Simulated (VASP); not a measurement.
Level of theory: PBE GGA, VASP's PBE PAW potentials (set 64) (plane waves; VASP 6.6.1).

The input files of a VASP run:

### KPOINTS
```
Automatic mesh
0
Gamma
12 12 1
0 0 0
```

### INCAR
```
# general
SYSTEM =Ru(001) slab
PREC   =Normal
ENCUT  =400
LREAL  =.False.
LASPH  =.True.

# electronic loop
EDIFF  =1E-5
NELM   =100
NELMIN =4
ALGO   =Normal
LMAXMIX=4

# smearing
ISMEAR =1
SIGMA  =0.1

# functional
GGA    =PE

# ions
IBRION =2
NSW    =50
ISIF   =2
EDIFFG =-0.03

# output
LWAVE  =.True.
LCHARG =.False.

# other
LDIPOL =.True.
IDIPOL =3
DIPOL  =0.5 0.5 0.5
```

**POSCAR**
```
Ru(001) slab
1
    2.7221462324     0.0000000000     0.0000000000
   -1.3610731162     2.3574479465     0.0000000000
    0.0000000000     0.0000000000    27.9029623040
Ru
6
Direct
  0.6666670000   0.3333330000   0.3846980000
  0.3333330000   0.6666670000   0.3078300000
  0.6666670000   0.3333330000   0.5384340000
  0.3333330000   0.6666670000   0.4615660000
  0.6666670000   0.3333330000   0.6921700000
  0.3333330000   0.6666670000   0.6153020000
```

POTCAR, in this order: Ru_pv (PBE.64 set). Program: vasp_std.

What VASP printed:

### OSZICAR
```
       N       E                     dE             d eps       ncg     rms          rms(c)
DAV:   1     0.783795198415E+03    0.78380E+03   -0.48519E+04  2532   0.136E+03
DAV:   2    -0.277776098801E+02   -0.81157E+03   -0.78769E+03  2074   0.446E+02
DAV:   3    -0.559143530705E+02   -0.28137E+02   -0.27022E+02  2558   0.743E+01
DAV:   4    -0.572905070094E+02   -0.13762E+01   -0.13399E+01  2432   0.119E+01
DAV:   5    -0.573521387048E+02   -0.61632E-01   -0.58668E-01  2526   0.217E+00    0.275E+01
DAV:   6    -0.567814989688E+02    0.57064E+00   -0.28434E+01  2334   0.317E+01    0.170E+01
DAV:   7    -0.102869337891E+03   -0.46088E+02   -0.25277E+02  2698   0.829E+01    0.600E+01
DAV:   8    -0.630733601144E+02    0.39796E+02   -0.58478E+01  2422   0.231E+01    0.291E+01
DAV:   9    -0.554226775075E+02    0.76507E+01   -0.28900E+01  2368   0.316E+01    0.147E+01
DAV:  10    -0.532676181079E+02    0.21551E+01   -0.10835E+01  2464   0.162E+01    0.419E+00
DAV:  11    -0.532716506557E+02   -0.40325E-02   -0.10499E+00  2344   0.465E+00    0.314E+00
DAV:  12    -0.532583057402E+02    0.13345E-01   -0.79611E-02  2542   0.164E+00    0.258E+00
DAV:  13    -0.532611065810E+02   -0.28008E-02   -0.24954E-02  2468   0.107E+00    0.167E+00
DAV:  14    -0.532567012779E+02    0.44053E-02   -0.27570E-02  2360   0.104E+00    0.104E+00
DAV:  15    -0.532561933599E+02    0.50792E-03   -0.18689E-03  2248   0.325E-01    0.932E-01
DAV:  16    -0.532467050900E+02    0.94883E-02   -0.24676E-02  2364   0.102E+00    0.181E-01
DAV:  17    -0.532467711192E+02   -0.66029E-04   -0.75305E-04  2206   0.150E-01    0.168E-01
DAV:  18    -0.532466836371E+02    0.87482E-04   -0.28385E-04  2270   0.915E-02    0.126E-01
DAV:  19    -0.532465642137E+02    0.11942E-03   -0.31067E-04  2310   0.974E-02    0.321E-02
DAV:  20    -0.532465877813E+02   -0.23568E-04   -0.84774E-05  1878   0.554E-02    0.235E-02
DAV:  21    -0.532466668731E+02   -0.79092E-04   -0.46341E-05  1732   0.347E-02    0.296E-02
DAV:  22    -0.532466932059E+02   -0.26333E-04   -0.30903E-05  1478   0.395E-02    0.984E-03
DAV:  23    -0.532467186975E+02   -0.25492E-04   -0.86105E-06  1108   0.131E-02    0.884E-03
DAV:  24    -0.532467260014E+02   -0.73039E-05   -0.58068E-06  1080   0.172E-02
   1 F= -.53246726E+02 E0= -.53246683E+02  d E =-.532467E+02
       N       E                     dE             d eps       ncg     rms          rms(c)
DAV:   1    -0.530353689270E+02    0.21135E+00   -0.40825E+01  2042   0.701E+01    0.131E+00
DAV:   2    -0.533360145493E+02   -0.30065E+00   -0.29061E+00  1948   0.114E+01    0.158E+00
DAV:   3    -0.533538342038E+02   -0.17820E-01   -0.44266E-01  2552   0.572E+00    0.173E+00
DAV:   4    -0.533164659699E+02    0.37368E-01   -0.29864E-01  2480   0.354E+00    0.782E-01
DAV:   5    -0.533156175799E+02    0.84839E-03   -0.49274E-02  2376   0.179E+00    0.692E-01
DAV:   6    -0.533102041053E+02    0.54135E-02   -0.27310E-02  2374   0.146E+00    0.172E-01
DAV:   7    -0.533099795189E+02    0.22459E-03   -0.22285E-03  2426   0.352E-01    0.540E-02
DAV:   8    -0.533099706724E+02    0.88466E-05   -0.13115E-04  2484   0.772E-02    0.262E-02
DAV:   9    -0.533099672631E+02    0.34092E-05   -0.41435E-05  1590   0.411E-02
   2 F= -.53309967E+02 E0= -.53310047E+02  d E =-.632413E-01
       N       E                     dE             d eps       ncg     rms          rms(c)
DAV:   1    -0.533047722237E+02    0.51984E-02   -0.10016E+00  2036   0.110E+01    0.210E-01
DAV:   2    -0.533114163391E+02   -0.66441E-02   -0.66700E-02  1920   0.176E+00    0.182E-01
DAV:   3    -0.533123004475E+02   -0.88411E-03   -0.68568E-03  2442   0.627E-01    0.264E-01
DAV:   4    -0.533115941120E+02    0.70634E-03   -0.80588E-03  2450   0.625E-01    0.167E-01
DAV:   5    -0.533114143278E+02    0.17978E-03   -0.20799E-03  2398   0.343E-01    0.115E-01
DAV:   6    -0.533112742233E+02    0.14010E-03   -0.66770E-04  2380   0.224E-01    0.268E-02
DAV:   7    -0.533112711929E+02    0.30304E-05   -0.44336E-05  1780   0.483E-02
   3 F= -.53311271E+02 E0= -.53311134E+02  d E =-.645452E-01
       N       E                     dE             d eps       ncg     rms          rms(c)
DAV:   1    -0.533033773296E+02    0.78969E-02   -0.15961E+00  1988   0.138E+01    0.210E-01
DAV:   2    -0.533137310741E+02   -0.10354E-01   -0.10517E-01  1916   0.222E+00    0.181E-01
DAV:   3    -0.533142386466E+02   -0.50757E-03   -0.66363E-03  2468   0.658E-01    0.227E-01
DAV:   4    -0.533138204321E+02    0.41821E-03   -0.54301E-03  2434   0.548E-01    0.139E-01
DAV:   5    -0.533136425398E+02    0.17789E-03   -0.18966E-03  2456   0.305E-01    0.102E-01
DAV:   6    -0.533135407730E+02    0.10177E-03   -0.44656E-04  2422   0.183E-01    0.272E-02
DAV:   7    -0.533135380862E+02    0.26868E-05   -0.31935E-05  1446   0.419E-02
   4 F= -.53313538E+02 E0= -.53313519E+02  d E =-.226689E-02
       N       E                     dE             d eps       ncg     rms          rms(c)
DAV:   1    -0.533123500090E+02    0.11908E-02   -0.19673E-01  1994   0.486E+00    0.741E-02
DAV:   2    -0.533136264950E+02   -0.12765E-02   -0.12974E-02  1920   0.781E-01    0.627E-02
DAV:   3    -0.533136872631E+02   -0.60768E-04   -0.77636E-04  2482   0.225E-01    0.776E-02
DAV:   4    -0.533136425321E+02    0.44731E-04   -0.66606E-04  2420   0.192E-01    0.499E-02
DAV:   5    -0.533136206197E+02    0.21912E-04   -0.24165E-04  2066   0.110E-01    0.367E-02
DAV:   6    -0.533136077376E+02    0.12882E-04   -0.59075E-05  1838   0.673E-02    0.973E-03
DAV:   7    -0.533136079572E+02   -0.21960E-06   -0.47051E-06  1014   0.156E-02
   5 F= -.53313608E+02 E0= -.53313625E+02  d E =-.233676E-02
       N       E                     dE             d eps       ncg     rms          rms(c)
DAV:   1    -0.533135383177E+02    0.69420E-04   -0.14176E-02  2002   0.130E+00    0.194E-02
DAV:   2    -0.533136287359E+02   -0.90418E-04   -0.91965E-04  1920   0.208E-01    0.162E-02
DAV:   3    -0.533136301023E+02   -0.13664E-05   -0.34173E-05  1570   0.504E-02    0.145E-02
DAV:   4    -0.533136285788E+02    0.15236E-05   -0.21836E-05  1348   0.399E-02
   6 F= -.53313629E+02 E0= -.53313635E+02  d E =-.235739E-02
       N       E                     dE             d eps       ncg     rms          rms(c)
DAV:   1    -0.533123134462E+02    0.13167E-02   -0.29801E-01  2070   0.607E+00    0.106E-01
DAV:   2    -0.533150145197E+02   -0.27011E-02   -0.22725E-02  2118   0.107E+00    0.244E-01
DAV:   3    -0.533144657304E+02    0.54879E-03   -0.69868E-03  2496   0.653E-01    0.132E-01
DAV:   4    -0.533142216517E+02    0.24408E-03   -0.12664E-03  2454   0.246E-01    0.507E-02
DAV:   5    -0.533142028198E+02    0.18832E-04   -0.19992E-04  2176   0.118E-01    0.332E-02
DAV:   6    -0.533141997541E+02    0.30657E-05   -0.45272E-05  1686   0.620E-02
   7 F= -.53314200E+02 E0= -.53314147E+02  d E =-.571175E-03
       N       E                     dE             d eps       ncg     rms          rms(c)
DAV:   1    -0.532980719747E+02    0.16131E-01   -0.26787E+00  2070   0.182E+01    0.305E-01
DAV:   2    -0.533194358315E+02   -0.21364E-01   -0.19399E-01  2086   0.308E+00    0.570E-01
DAV:   3    -0.533180920061E+02    0.13438E-02   -0.48094E-02  2482   0.176E+00    0.424E-01
DAV:   4    -0.533153395600E+02    0.27524E-02   -0.12298E-02  2492   0.740E-01    0.124E-01
DAV:   5    -0.533153677216E+02   -0.28162E-04   -0.16986E-03  2368   0.343E-01    0.123E-01
DAV:   6    -0.533152432806E+02    0.12444E-03   -0.68097E-04  2378   0.234E-01    0.438E-02
DAV:   7    -0.533152362383E+02    0.70423E-05   -0.89542E-05  2226   0.643E-02
   8 F= -.53315236E+02 E0= -.53315008E+02  d E =-.160766E-02
```

File OUTCAR:
```
------------------------ aborting loop because EDIFF is reached ----------------------------------------
  FORCE on cell =-STRESS in cart. coord.  units (eV):
  Direction    XX          YY          ZZ          XY          YZ          ZX
  --------------------------------------------------------------------------------------
  Total       -3.5519591     -3.5519596     -0.7684565      0.0000000     -0.0000000      0.0000000
  in kB      -31.7815203    -31.7815245     -6.8758439      0.0000000     -0.0000000      0.0000000
  external PRESSURE =     -23.4796296 kB  Pullay stress =       0.0000000 kB
  volume of cell :      179.06
      direct lattice vectors                 reciprocal lattice vectors
     2.722146232  0.000000000  0.000000000     0.367357193  0.212093760  0.000000000
    -1.361073116  2.357447946  0.000000000     0.000000000  0.424187521  0.000000000
     0.000000000  0.000000000 27.902962304     0.000000000  0.000000000  0.035838489
 POSITION                                       TOTAL-FORCE (eV/Angst)
 -----------------------------------------------------------------------------------
      1.36107      0.78582     10.71516        -0.000000     -0.000000      0.001986
     -0.00000      1.57163      8.64822         0.000000      0.000000      0.015854
      1.36107      0.78582     15.04639         0.000000     -0.000000     -0.019338
     -0.00000      1.57163     12.85657        -0.000000      0.000000      0.019338
      1.36107      0.78582     19.25474        -0.000000     -0.000000     -0.015854
     -0.00000      1.57163     17.18781         0.000000      0.000000     -0.001986
 -----------------------------------------------------------------------------------
    total drift:                                0.000000      0.000000      0.000000
  FREE ENERGIE OF THE ION-ELECTRON SYSTEM (eV)
  ---------------------------------------------------
  free  energy   TOTEN  =       -53.3152362383 eV

  energy  without entropy=      -53.3145523457  energy(sigma->0) =      -53.31500827

 reached required accuracy - stopping structural energy minimisation
```
(Selected blocks of OUTCAR.)

CONTCAR:
```
Ru(001) slab
   1.00000000000000
     2.7221462324000001    0.0000000000000000    0.0000000000000000
    -1.3610731162000000    2.3574479464999998    0.0000000000000000
     0.0000000000000000    0.0000000000000000   27.9029623039999990
  Ru
     6
Direct
     0.6666669999999968    0.3333330000000032    0.3840150146997072
     0.3333330000000032    0.6666669999999968    0.3099393024979361
     0.6666669999999968    0.3333330000000032    0.5392398802126481
     0.3333330000000032    0.6666669999999968    0.4607601197873518
     0.6666669999999968    0.3333330000000032    0.6900606975020639
     0.3333330000000032    0.6666669999999968    0.6159849853002929
```

The cell is a thin slab with vacuum, built from Ru (hcp): (001) face.
